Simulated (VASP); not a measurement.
# LiMg (Pm-3m) in VASP: further runs, part 2 of 2

VASP 6.6.1.

## (3) Relaxation of cell and atoms, r2SCAN, target pressure 60 GPa, at which the enthalpy is minimised

POSCAR reads:

```
LiMg
1.0
    3.3500000000      0.0000000000      0.0000000000
    0.0000000000      3.3500000000      0.0000000000
    0.0000000000      0.0000000000      3.3500000000
Li Mg
1 1
Direct
    0.0000000000      0.0000000000      0.0000000000
    0.5000000000      0.5000000000      0.5000000000
```

INCAR.step1 reads:

```
SYSTEM = LiMg
PREC = Accurate ; ENCUT = 600
ISMEAR = -1 ; SIGMA = 0.05
LREAL = .FALSE. ; LASPH = .TRUE.
NELM = 100 ; GGA = PE
ALGO = Normal ; EDIFF = 1E-4
LWAVE = .TRUE. ; LCHARG = .FALSE.
```

INCAR.step2 reads:

```
SYSTEM = LiMg
PREC = Accurate ; ENCUT = 600
EDIFF = 1E-6 ; ISMEAR = -1
SIGMA = 0.05 ; LREAL = .FALSE.
LASPH = .TRUE. ; NELM = 100
ALGO = Normal ; ISIF = 3
LWAVE = .FALSE. ; LCHARG = .FALSE.
METAGGA = R2SCAN ; LMIXTAU = .TRUE.
IBRION = 2 ; NSW = 80
EDIFFG = -0.03 ; PSTRESS = 600.0
ISTART = 1
```

KPOINTS reads:

```
Automatic mesh
0
G
  12 12 12
  0 0 0
```

Potentials or basis: VASP PAW PBE potentials, release 64 (Li_sv, Mg).

Command:

```bash
$ cat potpaw_PBE.64/Li_sv/POTCAR potpaw_PBE.64/Mg/POTCAR > POTCAR
$ cp INCAR.step1 INCAR
$ mpirun -np 1 vasp_std > vasp.out
$ cp INCAR.step2 INCAR
$ mpirun -np 1 vasp_std > vasp.out
```

OUTCAR:

```text
SYSTEM = LiMg
   PREC = Accurate
   ENCUT = 600
   EDIFF = 1E-6
   ISMEAR = -1
   LREAL = .FALSE.
   LASPH = .TRUE.
   NELM = 100
   ISIF = 3
   METAGGA = R2SCAN
   IBRION = 2
   NSW = 80
   EDIFFG = -0.03
   PSTRESS = 600.0
   ISTART = 1

 ion  position               nearest neighbor table
   1  0.000  0.000  0.000-   2 2.90   2 2.90   2 2.90   2 2.90   2 2.90   2 2.90   2 2.90   2 2.90

   2  0.500  0.500  0.500-   1 2.90   1 2.90   1 2.90   1 2.90   1 2.90   1 2.90   1 2.90   1 2.90

  LATTYP: Found a simple cubic cell.
 ALAT       =     3.3500000000

  Lattice vectors:

 A1 = (   3.3500000000,   0.0000000000,   0.0000000000)
 A2 = (   0.0000000000,   3.3500000000,   0.0000000000)
 A3 = (   0.0000000000,   0.0000000000,   3.3500000000)

Analysis of symmetry for initial positions (statically):
=====================================================================
 Subroutine PRICEL returns:
 Original cell was already a primitive cell.

 Routine SETGRP: Setting up the symmetry group for a
 simple cubic supercell.

 Subroutine GETGRP returns: Found 48 space group operations
 (whereof 48 operations were pure point group operations)
 out of a pool of 48 trial point group operations.

The static configuration has the point symmetry O_h .

Analysis of symmetry for dynamics (positions and initial velocities):
=====================================================================
 Subroutine PRICEL returns:
 Original cell was already a primitive cell.

 Routine SETGRP: Setting up the symmetry group for a
 simple cubic supercell.

 Subroutine GETGRP returns: Found 48 space group operations
 (whereof 48 operations were pure point group operations)
 out of a pool of 48 trial point group operations.

The dynamic configuration has the point symmetry O_h .

 Subroutine INISYM returns: Found 48 space group operations
 (whereof 48 operations are pure point group operations),
 and found     1 'primitive' translations

----------------------------------------------------------------------------------------

                                     Primitive cell

  volume of cell :      37.5954

  direct lattice vectors                    reciprocal lattice vectors
     3.350000000  0.000000000  0.000000000     0.298507463  0.000000000  0.000000000
     0.000000000  3.350000000  0.000000000     0.000000000  0.298507463  0.000000000
     0.000000000  0.000000000  3.350000000     0.000000000  0.000000000  0.298507463

  length of vectors
     3.350000000  3.350000000  3.350000000     0.298507463  0.298507463  0.298507463

  position of ions in fractional coordinates (direct lattice)
     0.000000000  0.000000000  0.000000000
     0.500000000  0.500000000  0.500000000

  ion indices of the primitive-cell ions
   primitive index   ion index
                 1           1
                 2           2

----------------------------------------------------------------------------------------

 KPOINTS: Automatic mesh

Automatic generation of k-mesh.
 Grid dimensions read from file:
 generate k-points for:   12   12   12

 Generating k-lattice:

  Cartesian coordinates                     Fractional coordinates (reciprocal lattice)
     0.024875622  0.000000000  0.000000000     0.083333333  0.000000000  0.000000000
     0.000000000  0.024875622  0.000000000     0.000000000  0.083333333  0.000000000
     0.000000000  0.000000000  0.024875622     0.000000000  0.000000000  0.083333333

  Length of vectors
     0.024875622  0.024875622  0.024875622

  Shift w.r.t. Gamma in fractional coordinates (k-lattice)
     0.000000000  0.000000000  0.000000000

 Subroutine IBZKPT returns following result:
 ===========================================

 Found     84 irreducible k-points:

 Following reciprocal coordinates:
            Coordinates               Weight
  0.000000  0.000000  0.000000      1.000000
  0.083333  0.000000  0.000000      6.000000
  0.166667  0.000000  0.000000      6.000000
  0.250000  0.000000  0.000000      6.000000
  0.333333  0.000000  0.000000      6.000000
  0.416667  0.000000  0.000000      6.000000
[... 16 lines left out ...]
  0.333333  0.333333  0.000000     12.000000
  0.416667  0.333333  0.000000     24.000000
 [... further k-points ...]
   k-points           NKPTS =     84   k-points in BZ     NKDIM =     84   number of bands    NBANDS=      6
   number of dos      NEDOS =    301   number of ions     NIONS =      2
   total plane-waves  NPLWV =  21952
   dimension x,y,z NGX =    28 NGY =   28 NGZ =   28
   dimension x,y,z NGXF=    56 NGYF=   56 NGZF=   56
   ions per type =               1   1
   NGX,Y,Z   is equivalent  to a cutoff of  13.90, 13.90, 13.90 a.u.
   NGXF,Y,Z  is equivalent  to a cutoff of  27.79, 27.79, 27.79 a.u.
 SYSTEM =  LiMg
   PREC   = accura    normal or accurate (medium, high low for compatibility)
   ISTART =      1    job   : 0-new  1-cont  2-samecut
   ICHARG =      0    charge: 1-file 2-atom 10-const
   ISPIN  =      1    spin polarized calculation?
   LNONCOLLINEAR =      F non collinear calculations
   LSORBIT =      F    spin-orbit coupling
   LASPH  =      T    aspherical Exc in radial PAW
   ENCUT  =  600.0 eV  44.10 Ry    6.64 a.u.   6.69  6.69  6.69*2*pi/ulx,y,z
   NELM   =    100;   NELMIN=  2; NELMDL=  0     # of ELM steps
   EDIFF  = 0.1E-05   stopping-criterion for ELM
   LREAL  =      F    real-space projection
   EDIFFG = -.3E-01   stopping-criterion for IOM
   NSW    =     80    number of steps for IOM
   IBRION =      2    ionic relax: 0-MD 1-quasi-New 2-CG
   NFREE  =      1    steps in history (QN), initial steepest desc. (CG)
   ISIF   =      3    stress and relaxation
   ISYM   =      2    0-nonsym 1-usesym 2-fastsym
   POTIM  = 0.5000    time-step for ionic-motion
   TEBEG  =    0.0;   TEEND  =   0.0 temperature during run
   PSTRESS=  600.0 pullay stress
   NELECT =       5.0000    total number of electrons
   NUPDOWN=      -1.0000    fix difference up-down
   EMIN   =  10.00;   EMAX   =-10.00  energy-range for DOS
   EFERMI =   0.00;   METHOD = LEGACY
   ISMEAR =    -1;   SIGMA  =   0.05  broadening in eV -4-tet -1-fermi 0-gaus
   EFERMI_NEDOS =   21; number of points for ismear=-14 and -15
   IALGO  =     38    algorithm
   IMIX   =      4    mixing-type and parameters
     AMIX     =   0.40;   BMIX     =  1.00
     AMIX_MAG =   1.60;   BMIX_MAG =  1.00
  volume/ion in A,a.u.               =      18.80       126.85
  Fermi-wavevector in a.u.,A,eV,Ry     =   0.835642  1.579134  9.500905  0.698297
  Thomas-Fermi vector in A             =   1.949234
   LORBIT       =      0    0 simple, 1 ext, 2 COOP (PROOUT), +10 PAW based schemes
   METAGGA = R2SCAN    functional components
   LHFCALC =     F    Hartree Fock is set to
   AEXX    =    0.0000 exact exchange contribution
   IVDW    =     0    specifies the selected vdW correction
   LEPSILON=     F    determine dielectric tensor
   LRPA    =     F    only Hartree local field effects (RPA)
 conjugate gradient relaxation of ions
 non-spin polarized calculation
  energy-cutoff  :      600.00
  volume of cell :       37.60
 maximum number of plane-waves:      1328
 NGX is ok and might be reduce to    28
   NGX = 13   NGY = 13   NGZ = 13

--------------------------------------- Ionic step        1  -------------------------------------------

 number of electron       4.9999989 magnetization

 Free energy of the ion-electron system (eV)
  ---------------------------------------------------
  ext. energy  EPLUGINS =         0.00000000
  ---------------------------------------------------
  free energy    TOTEN  =        -6.63492751 eV

  energy without entropy =       -6.62915794  energy(sigma->0) =       -6.63204272

 E-fermi :   2.0662     XC(G=0):  -8.7752

 val. band max:        2.0229167437   @ k =   0.5000   0.3333   0.3333
 cond. band min:       2.1442984597   @ k =   0.3333   0.3333   0.0000
 fundamental gap:      0.1213817161
 Fermi energy:         2.0661874857

 k-point     1 :       0.0000    0.0000    0.0000
  band No.  band energies     occupation
      1     -45.4419      2.00000
      2      -4.0380      2.00000
      3       7.8762      0.00000
      4       7.8762      0.00000
      5       7.8762      0.00000
      6       8.4495      0.00000
[... 581 lines left out ...]
  enthalpy is  TOTEN    =         3.3178594236 eV   P V=        7.9836542027

--------------------------------------- Ionic step        5  -------------------------------------------

 number of electron       5.0000003 magnetization

 Free energy of the ion-electron system (eV)
  ---------------------------------------------------
  ext. energy  EPLUGINS =         0.00000000
  ---------------------------------------------------
  free energy    TOTEN  =        -4.48501704 eV

  energy without entropy =       -4.47897462  energy(sigma->0) =       -4.48199583

 E-fermi :   5.4219     XC(G=0): -10.8659

 val. band max:        5.3737054166   @ k =   0.3333   0.1667   0.0000
 cond. band min:       5.4275505875   @ k =   0.5000   0.5000   0.2500
 fundamental gap:      0.0538451708
 Fermi energy:         5.4219439732

 k-point     1 :       0.0000    0.0000    0.0000
  band No.  band energies     occupation
      1     -41.8067      2.00000
      2      -2.3546      2.00000
      3      13.3306      0.00000
      4      13.3306      0.00000
      5      14.1135      0.00000
      6      14.1135      0.00000
[... 236 lines left out ...]
  FREE ENERGIE OF THE ION-ELECTRON SYSTEM (eV)
  ---------------------------------------------------
  free  energy   TOTEN  =        -4.4850170403 eV

  energy  without entropy=       -4.4789746185  energy(sigma->0) =       -4.48199583

  enthalpy is  TOTEN    =         3.3132116823 eV   P V=        7.7982287226

 reached required accuracy - stopping structural energy minimisation
```

Wall time 9.2 min (1 thread of AMD EPYC 7R43 (Zen 3), shared host); peak memory 0.16 GiB.

What came out:

```
Free energy                                                : -4.4850 eV
Relaxed volume                                             : 10.41 Å³/atom
Relaxed cell                                               : a = 2.751 Å, b = 2.751 Å, c = 2.751 Å, α = 90.00°, β = 90.00°, γ = 90.00°
Space group after relaxing (to 0.1 Å)                      : Pm-3m (No. 221)
Energy change on relaxing (the run minimises the enthalpy) : +1075.0 meV/atom
Ionic steps                                                : 5
Pressure after relaxing                                    : 60.4 GPa
Band gap on the k mesh                                     : zero (an odd number of electrons rules out a gap without spin polarisation)
```

The path:
```tsv
step	energy change (eV)	largest force (eV/Å)	pressure (GPa)	volume (Å³)
1	0.0000	0.0000	1.79	37.60
2	11.3050	0.0000	341.63	11.33
3	1.6106	0.0000	47.22	22.43
4	1.9691	0.0000	55.70	21.32
5	2.1499	0.0000	60.43	20.82
```

Final structure:
```
CELL_PARAMETERS angstrom
2.75118 0.00000 0.00000
0.00000 2.75118 0.00000
0.00000 0.00000 2.75118
ATOMIC_POSITIONS crystal
Li 0.00000 0.00000 0.00000
Mg 0.50000 0.50000 0.50000
```

Caveat: the cutoff is under 1.25 times the usual one of these potentials, so pressure, stress and relaxed cells hold a basis-set (Pulay) error; the cell is relaxed towards a set pressure, so the run minimises the enthalpy, not the energy; the volume moved by over 15 % at a fixed basis, so the end points are rough; the PAW data sets were made with another functional, which shifts forces and pressure a little.
